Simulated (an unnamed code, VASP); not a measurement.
# PdAu (Au-Pd stack, (100) layers) in two plane-wave programs, part 2 of 2

One calculation is typed for both programs; each brings its own data sets. How far apart do they land? The cell is taken from a series of runs on this material, whose earlier steps may have relaxed, scaled, displaced or heated it; both programs get it as it stands.

VASP 6.6.1 and the unnamed code.

So far: Set-up; the unnamed code: zone-centre phonons, PBEsol.

**3. VASP: zone-centre phonons, PBEsol**

Level of this step: PBEsol; plane waves and PAW (Au, Pd) (VASP).

The same cell, functional, mesh and smearing now go to VASP, with its own data sets.

Lines of VASP's logs that name or quote its potential files are left out.

File INCAR:

```
SYSTEM = PdAu
PREC = Accurate
ENCUT = 500
EDIFF = 1E-08
NELM = 120
ISMEAR = -1
SIGMA = 0.1
LREAL = .FALSE.
ALGO = Normal
GGA = PS
NBANDS = 16
LASPH = .TRUE.
LORBIT = 11
LWAVE = .FALSE.
LCHARG = .FALSE.
ISIF = 2
IBRION = 8
GGA_COMPAT = .FALSE.
NELMDL = -8
KPAR = 2
```

File POSCAR:

```
PdAu
1.0
    2.6595075139      0.0000000000      0.0000000000
    0.0000000000      2.6595075139      0.0000000000
    0.0000000000      0.0000000000     27.6899999434
Au Pd
1 1
Direct
    0.0000000000      0.0000000000      0.1957838169
    0.5000000000      0.5000000000      0.2717134755
```

File KPOINTS:

```
Automatic mesh
0
Gamma
20 20 1
0 0 0
```

The projector-augmented-wave data sets are Au and Pd (PBE family, release 64).

The run is started by

```bash
$ mpirun -np 2 vasp_std
```

Numbers of over 12 decimals in the logs are rounded to 6 here.

The program printed:

```text
[banner, memory and clock lines left out]
running    2 mpi-ranks, on    1 nodes
 distrk:  each k-point on    1 cores,    2 groups
 distr:  one band on    1 cores,    1 groups

 POSCAR found type information on POSCAR AuPd
 POSCAR found :  2 types and       2 ions
|                                                                             |
|               ----> ADVICE to this user running VASP <----                  |
|                                                                             |
|     You enforced a specific xc type in the INCAR file but a different       |
|     [... a line on the potential file left out ...]
|     I HOPE YOU KNOW WHAT YOU ARE DOING!                                     |
|                                                                             |

 LDA part: xc-table for (Slater+PW92), standard interpolation
 POSCAR, INCAR and KPOINTS ok, starting setup
 FFT: planning ... GRIDC
 FFT: planning ... GRID_SOFT
 FFT: planning ... GRID
 WAVECAR not read
 entering main loop
       N       E                     dE             d eps       ncg     rms          rms(c)
DAV:   1     0.134859101750E+03    0.13486E+03   -0.73939E+03  2112   0.933E+02
DAV:   2    -0.431833748112E+01   -0.13918E+03   -0.13096E+03  2912   0.190E+02
DAV:   3    -0.935044311136E+01   -0.50321E+01   -0.49387E+01  2472   0.453E+01
DAV:   4    -0.941224929897E+01   -0.61806E-01   -0.61707E-01  3224   0.491E+00
DAV:   5    -0.941286290331E+01   -0.61360E-03   -0.61359E-03  2784   0.375E-01
DAV:   6    -0.941288242046E+01   -0.19517E-04   -0.19517E-04  3312   0.507E-02
DAV:   7    -0.941288317119E+01   -0.75073E-06   -0.75092E-06  2816   0.519E-03
DAV:   8    -0.941288324488E+01   -0.73693E-07   -0.73500E-07  2728   0.104E-03    0.107E+01
DAV:   9    -0.924967873809E+01    0.16320E+00   -0.10034E+01  2472   0.383E+01    0.103E+01
DAV:  10    -0.863551491864E+01    0.61416E+00   -0.37936E+00  2360   0.187E+01    0.483E+00
DAV:  11    -0.861265796226E+01    0.22857E-01   -0.39706E-01  2528   0.718E+00    0.213E+00
DAV:  12    -0.859268594016E+01    0.19972E-01   -0.64829E-02  2736   0.315E+00    0.185E-01
DAV:  13    -0.859235221049E+01    0.33373E-03   -0.52279E-03  2584   0.480E-01    0.102E-01
DAV:  14    -0.859220900006E+01    0.14321E-03   -0.25185E-04  2768   0.114E-01    0.447E-02
[...]
DAV:  23    -0.859239494885E+01   -0.79425E-05   -0.42663E-07  2296   0.214E-03    0.332E-04
DAV:  24    -0.859239730426E+01   -0.23554E-05   -0.80144E-08  2312   0.113E-03    0.113E-04
DAV:  25    -0.859239823093E+01   -0.92667E-06   -0.20455E-08  2024   0.398E-04    0.800E-05
DAV:  26    -0.859239863756E+01   -0.40663E-06   -0.97039E-09  2016   0.251E-04    0.295E-05
DAV:  27    -0.859239872736E+01   -0.89804E-07   -0.13494E-09  2232   0.847E-05    0.205E-05
DAV:  28    -0.859239878600E+01   -0.58632E-07   -0.45064E-10  2152   0.722E-05    0.834E-06
DAV:  29    -0.859239880224E+01   -0.16239E-07   -0.54282E-11  2240   0.280E-05    0.798E-06
DAV:  30    -0.859239881052E+01   -0.82891E-08   -0.51244E-11  2128   0.317E-05
   1 F= -.85923988E+01 E0= -.85641468E+01  d E =-.565040E-01
 Linear response reoptimize wavefunctions to high precision
DAV:   1    -0.859239881341E+01   -0.28842E-08    0.70023E-12  2056   0.120E-05
DAV:   2    -0.859239881343E+01   -0.21828E-10    0.17271E-11  1928   0.262E-06
 Linear response DOF=           4
 Linear response progress:
  Degree of freedom:   1/  4
       N       E                     dE             d eps       ncg     rms          rms(c)
RMM:   1    -0.270096209730E+00   -0.27010E+00   -0.23910E-01  6719   0.368E+00
RMM:   2    -0.268373206724E+00    0.17230E-02   -0.32945E-03  5920   0.429E-01    0.974E-02
RMM:   3    -0.267761525922E+00    0.61168E-03   -0.29545E-04  5876   0.110E-01    0.518E-02
RMM:   4    -0.267357272465E+00    0.40425E-03   -0.41087E-04  6306   0.114E-01    0.142E-02
RMM:   5    -0.267313088612E+00    0.44184E-04   -0.19136E-05  6193   0.289E-02    0.622E-03
RMM:   6    -0.267238775037E+00    0.74314E-04   -0.17132E-06  6656   0.857E-03    0.477E-03
RMM:   7    -0.267229209746E+00    0.95653E-05   -0.42734E-07  6677   0.465E-03    0.766E-04
RMM:   8    -0.267221511148E+00    0.76986E-05   -0.53467E-08  6603   0.134E-03    0.139E-04
RMM:   9    -0.267219093645E+00    0.24175E-05   -0.19474E-09  6800   0.310E-04    0.415E-05
RMM:  10    -0.267218969076E+00    0.12457E-06    0.26195E-11  6829   0.581E-05    0.261E-05
RMM:  11    -0.267219025258E+00   -0.56183E-07    0.95673E-10  6806   0.445E-05    0.343E-06
RMM:  12    -0.267219024873E+00    0.38492E-09    0.48830E-09  6909   0.180E-05    0.239E-06
 first order change of Fermi-energy  -0.42702E-03
 force on displaced ion       1 direction 1 :  -1.524   0.000  -0.001
 Linear response progress:
  Degree of freedom:   2/  4
       N       E                     dE             d eps       ncg     rms          rms(c)
RMM:   1    -0.356718184296E+00   -0.35672E+00   -0.24714E-01  3726   0.386E+00
RMM:   2    -0.355181202448E+00    0.15370E-02   -0.42828E-03  3235   0.483E-01    0.212E-01
RMM:   3    -0.354977680883E+00    0.20352E-03   -0.54008E-04  3474   0.146E-01    0.147E-01
RMM:   4    -0.355244508835E+00   -0.26683E-03   -0.58658E-04  3611   0.159E-01    0.782E-02
RMM:   5    -0.355281261936E+00   -0.36753E-04   -0.26230E-04  3652   0.100E-01    0.411E-02
RMM:   6    -0.355181140413E+00    0.10012E-03   -0.43165E-05  3551   0.442E-02    0.817E-03
RMM:   7    -0.355115374665E+00    0.65766E-04   -0.11632E-06  3598   0.822E-03    0.183E-03
RMM:   8    -0.355090807148E+00    0.24568E-04   -0.19484E-07  3601   0.289E-03    0.343E-04
RMM:   9    -0.355090256599E+00    0.55055E-06   -0.18025E-08  3583   0.825E-04    0.140E-04
RMM:  10    -0.355087514514E+00    0.27421E-05   -0.25477E-09  3670   0.274E-04    0.583E-05
RMM:  11    -0.355087296191E+00    0.21832E-06   -0.66287E-10  3770   0.103E-04    0.206E-05
RMM:  12    -0.355087072581E+00    0.22361E-06   -0.91255E-10  3792   0.615E-05    0.131E-05
RMM:  13    -0.355087027991E+00    0.44590E-07   -0.16862E-09  3824   0.491E-05    0.711E-06
RMM:  14    -0.355087077689E+00   -0.49698E-07   -0.46020E-09  3807   0.360E-05    0.454E-06
RMM:  15    -0.355087055342E+00    0.22347E-07   -0.47325E-09  3796   0.260E-05    0.265E-06
RMM:  16    -0.355087063790E+00   -0.84478E-08    0.37417E-09  3633   0.191E-05    0.141E-06
 first order change of Fermi-energy   0.21396E+00
 force on displaced ion       1 direction 3 :   0.000  -0.000  -5.419
 Linear response progress:
  Degree of freedom:   3/  4
       N       E                     dE             d eps       ncg     rms          rms(c)
RMM:   1    -0.243249496185E+00   -0.24325E+00   -0.22797E-01  6582   0.334E+00
RMM:   2    -0.242894522152E+00    0.35497E-03   -0.32669E-03  5857   0.413E-01    0.820E-02
RMM:   3    -0.242686566645E+00    0.20796E-03   -0.85339E-05  5933   0.723E-02    0.483E-02
RMM:   4    -0.242461005917E+00    0.22556E-03   -0.15476E-04  6133   0.713E-02    0.101E-02
RMM:   5    -0.242453477396E+00    0.75285E-05   -0.19549E-06  6103   0.117E-02    0.793E-03
RMM:   6    -0.242403483320E+00    0.49994E-04   -0.66756E-06  6485   0.150E-02    0.248E-03
RMM:   7    -0.242404685059E+00   -0.12017E-05   -0.18530E-07  6632   0.324E-03    0.120E-03
RMM:   8    -0.242406709972E+00   -0.20249E-05   -0.78518E-08  6509   0.163E-03    0.316E-04
RMM:   9    -0.242406231640E+00    0.47833E-06   -0.99541E-09  6678   0.629E-04    0.639E-05
RMM:  10    -0.242405997178E+00    0.23446E-06   -0.19936E-09  6788   0.147E-04    0.327E-05
RMM:  11    -0.242405773804E+00    0.22337E-06   -0.21002E-09  6785   0.423E-05    0.175E-05
RMM:  12    -0.242405662669E+00    0.11113E-06   -0.62881E-09  6647   0.390E-05    0.195E-06
RMM:  13    -0.242405644915E+00    0.17755E-07    0.13608E-08  6557   0.195E-05    0.118E-06
RMM:  14    -0.242405638194E+00    0.67207E-08   -0.15478E-08  6073   0.156E-05    0.475E-07
 first order change of Fermi-energy  -0.54531E-03
 force on displaced ion       2 direction 1 :  -1.492   0.000   0.000
 Linear response progress:
  Degree of freedom:   4/  4
       N       E                     dE             d eps       ncg     rms          rms(c)
RMM:   1    -0.304388694409E+00   -0.30439E+00   -0.23772E-01  3711   0.347E+00
RMM:   2    -0.304738001572E+00   -0.34931E-03   -0.41482E-03  3329   0.459E-01    0.237E-01
RMM:   3    -0.305062790603E+00   -0.32479E-03   -0.21406E-04  3586   0.101E-01    0.130E-01
RMM:   4    -0.305501264945E+00   -0.43847E-03   -0.63974E-04  3664   0.166E-01    0.141E-01
RMM:   5    -0.305433151268E+00    0.68114E-04   -0.29626E-04  3619   0.106E-01    0.120E-02
RMM:   6    -0.305403315182E+00    0.29836E-04   -0.22257E-06  3589   0.989E-03    0.791E-03
RMM:   7    -0.305331451505E+00    0.71864E-04   -0.16171E-06  3571   0.824E-03    0.132E-03
RMM:   8    -0.305326054340E+00    0.53972E-05   -0.77606E-08  3637   0.184E-03    0.346E-04
RMM:   9    -0.305325988863E+00    0.65478E-07   -0.68601E-09  3668   0.491E-04    0.179E-04
RMM:  10    -0.305325883505E+00    0.10536E-06   -0.73455E-09  3775   0.313E-04    0.109E-04
RMM:  11    -0.305327781298E+00   -0.18978E-05   -0.11412E-08  3791   0.347E-04    0.827E-05
RMM:  12    -0.305330192994E+00   -0.24117E-05   -0.15371E-08  3866   0.232E-04    0.483E-05
RMM:  13    -0.305330441277E+00   -0.24828E-06   -0.21635E-08  3823   0.999E-05    0.294E-05
RMM:  14    -0.305330299839E+00    0.14144E-06   -0.41709E-08  3952   0.115E-04    0.161E-05
RMM:  15    -0.305330303217E+00   -0.33775E-08   -0.58646E-08  3917   0.558E-05    0.727E-06
 first order change of Fermi-energy  -0.21421E+00
 force on displaced ion       2 direction 3 :  -0.000   0.000  -5.400
 Linear response finished
```

OUTCAR, selected parts (step 3):

```text
ion  position               nearest neighbor table
   1  0.000  0.000  0.196-   2 2.82   2 2.82   2 2.82   2 2.82
   2  0.500  0.500  0.272-   1 2.82   1 2.82   1 2.82   1 2.82

  LATTYP: Found a simple tetragonal cell.
 ALAT       =     2.6595075139
 C/A-ratio  =    10.4117020910

 Subroutine GETGRP returns: Found  8 space group operations
 (whereof  8 operations were pure point group operations)

The static configuration has the point symmetry C_4v.

 Found     66 irreducible k-points:

   k-points           NKPTS =     66   k-points in BZ     NKDIM =     66   number of bands    NBANDS=     16

   dimension x,y,z NGX =    20 NGY =   20 NGZ =  210
   dimension x,y,z NGXF=    40 NGYF=   40 NGZF=  420

   ENCUT  =  500.0 eV  36.75 Ry    6.06 a.u.   4.85  4.85 50.49*2*pi/ulx,y,z

   NELECT =      21.0000    total number of electrons

 k-points in reciprocal lattice and weights: Automatic mesh
   0.00000000  0.00000000  0.00000000       0.003
   0.05000000  0.00000000  0.00000000       0.010
   0.10000000  0.00000000  0.00000000       0.010
   0.15000000  0.00000000  0.00000000       0.010
   0.20000000  0.00000000  0.00000000       0.010
   0.25000000  0.00000000  0.00000000       0.010
   0.30000000  0.00000000  0.00000000       0.010
   0.35000000  0.00000000  0.00000000       0.010
   0.40000000  0.00000000  0.00000000       0.010
[...]
0.50000000  0.45000000  0.00000000       0.010
   0.50000000  0.50000000  0.00000000       0.003

 average (electrostatic) potential at core
       1 -75.8190       2 -82.5961

  Total        0.0080567      0.0080567     -0.0419340      0.0000000     -0.0000000      0.0000000
  in kB        0.0659084      0.0659084     -0.3430450      0.0000000     -0.0000000      0.0000000
  external PRESSURE =      -0.0704094 kB  Pullay stress =       0.0000000 kB

  energy-cutoff  :      500.00
  volume of cell :      195.85
      direct lattice vectors                 reciprocal lattice vectors
     2.659507514  0.000000000  0.000000000     0.376009466  0.000000000  0.000000000
     0.000000000  2.659507514  0.000000000     0.000000000  0.376009466  0.000000000
     0.000000000  0.000000000 27.689999943     0.000000000  0.000000000  0.036114121

 POSITION                                       TOTAL-FORCE (eV/Angst)
 -----------------------------------------------------------------------------------
      0.00000      0.00000      5.42125        -0.000000      0.000000      0.011167
      1.32975      1.32975      7.52375         0.000000      0.000000     -0.011167
 -----------------------------------------------------------------------------------
    total drift:                               -0.000000      0.000000      0.000090

 Eigenvectors and eigenvalues of the dynamical matrix
 ----------------------------------------------------

   1 f  =    4.373319 THz    27.478373 2PiTHz  145.878216 cm-1    18.086586 meV
             X         Y         Z           dx          dy          dz
      0.000000  0.000000  5.421254    -0.000000   -0.000000   -0.592904
      1.329754  1.329754  7.523746     0.000000    0.000000    0.805273

   2 f  =    2.305862 THz    14.488159 2PiTHz   76.915279 cm-1     9.536275 meV
             X         Y         Z           dx          dy          dz
      0.000000  0.000000  5.421254     0.000000   -0.596295    0.000000
      1.329754  1.329754  7.523746    -0.000000    0.802765    0.000000

   3 f  =    2.305862 THz    14.488159 2PiTHz   76.915279 cm-1     9.536275 meV
             X         Y         Z           dx          dy          dz
      0.000000  0.000000  5.421254    -0.596295   -0.000000    0.000000
      1.329754  1.329754  7.523746     0.802765    0.000000    0.000000

   4 f/i=    0.003487 THz     0.021907 2PiTHz    0.116300 cm-1     0.014419 meV
             X         Y         Z           dx          dy          dz
      0.000000  0.000000  5.421254    -0.000000   -0.000000   -0.805273
      1.329754  1.329754  7.523746     0.000000    0.000000   -0.592904

   5 f/i=    0.011564 THz     0.072660 2PiTHz    0.385740 cm-1     0.047826 meV
             X         Y         Z           dx          dy          dz
      0.000000  0.000000  5.421254     0.015476    0.802616   -0.000000
      1.329754  1.329754  7.523746     0.011495    0.596185    0.000000

   6 f/i=    0.011564 THz     0.072660 2PiTHz    0.385740 cm-1     0.047826 meV
             X         Y         Z           dx          dy          dz
      0.000000  0.000000  5.421254     0.802616   -0.015476    0.000000
      1.329754  1.329754  7.523746     0.596185   -0.011495    0.000000

 ELASTIC MODULI CONTR FROM IONIC RELAXATION (kBar)
 Direction    XX          YY          ZZ          XY          YZ          ZX
 --------------------------------------------------------------------------------
 XX         -86.3711    -86.3711   -129.7658      0.0000     -0.0000      0.0000
 YY         -86.3711    -86.3711   -129.7658      0.0000     -0.0000      0.0000
 ZZ        -129.7658   -129.7658   -194.9630      0.0000     -0.0000      0.0000
 XY           0.0000      0.0000      0.0000      0.0000      0.0000      0.0000
 YZ          -0.0000     -0.0000     -0.0000      0.0000    -37.6706      0.0000
 ZX           0.0000      0.0000      0.0000      0.0000      0.0000    -14.3639
 --------------------------------------------------------------------------------
```

Energies printed during the response cycles are not total energies of the cell.

**4. Side by side**

Known differences besides the potentials themselves: the unnamed code cuts the interaction across the vacuum, VASP repeats the sheet without a dipole correction; the data sets hold 37 valence electrons in the unnamed code (on its PAW soft_1 files) and 21 in VASP; the cutoff is 420 eV in the unnamed code and 500 eV in VASP; the unnamed code makes its cores anew for this functional, VASP keeps those of its PBE data sets. Total energies have different zeros and are not compared.

The two programs side by side:

| quantity | unnamed code | VASP | difference |
| --- | --- | --- | --- |
| optical mode 1 to 2 (cm⁻¹) | 77.5 | 76.9 | +0.83 % |
| optical mode 3 (cm⁻¹) | 146.1 | 145.9 | +0.12 % |

Modes are paired by rising frequency, not by their patterns, so a pair may set unlike modes beside each other; they are those without the splitting of longitudinal modes. Where the cell holds vacuum, a pressure given here is an average over it and none of the material.

**5. Summary of results**

| Property | Result |
| --- | --- |
| r.m.s. difference of the optical zone-centre modes, each program's sorted by frequency (zone-centre phonons, PBEsol) | 0.53 cm⁻¹ |
| difference in optical mode 1 to 2 (zone-centre phonons, PBEsol) | +0.8 % |

**Reading.** The r.m.s. difference of the optical zone-centre modes, each program's sorted by frequency is 0.53 cm⁻¹ (zone-centre phonons, PBEsol). The data sets hold unlike numbers of valence electrons (37 in the unnamed code and 21 in VASP), so part of the differences may come from the potentials. Among the rows given in per cent, the largest difference of the zone-centre phonons, PBEsol pair is in optical mode 1 to 2, +0.8 %. How closely two codes agree says nothing of how well the functional describes the real material.

[Lines on the potential files, build, host, timing and source positions are cut from VASP's logs without a mark.]

[Logs are printed without paths, hosts, clocks, repeated set-up lines and the standing remarks that a program may print on its own settings, such as how far it seeks lower states.]

[Hosts, paths, dates, database ids (printed as entryN), source tags and the programs' standing remarks are cut or masked in the printed files.]

[VASP runs that did not converge can be left out without a line of their own.]
